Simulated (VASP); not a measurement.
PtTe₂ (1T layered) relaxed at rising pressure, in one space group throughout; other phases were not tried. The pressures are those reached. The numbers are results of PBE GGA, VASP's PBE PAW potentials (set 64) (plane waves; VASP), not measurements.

```json
[
 {"P (GPa)": "0.02", "V (Å³/atom)": "25.919", "k-mesh": "9×9×6"},
 {"P (GPa)": "4.97", "V (Å³/atom)": "23.810", "k-mesh": "9×9×6"},
 {"P (GPa)": "9.96", "V (Å³/atom)": "22.649", "k-mesh": "9×9×6"},
 {"P (GPa)": "20.03", "V (Å³/atom)": "20.990", "k-mesh": "9×9×7"},
 {"P (GPa)": "29.96", "V (Å³/atom)": "19.905", "k-mesh": "9×9×7"}
]
```

A change of mesh leaves a small step in the series.

Task: Fit an equation of state and predict the volume at 44.95 GPa.

Result: Least squares on the third-order Birch-Murnaghan form, P = (3B0/2)(y⁷ − y⁵)[1 + (3/4)(B′ − 4)(y² − 1)] with y = (V0/V)^(1/3), gives V0 = 25.894 Å³/atom, B0 = 46 GPa and B′ = 7.3, and so 18.746 Å³/atom. The run gave 18.695 Å³/atom, -0.3 % from the fit.

Pressures at which the relaxation failed are left out.

The compound is PtTe2 in the 1T layered structure.
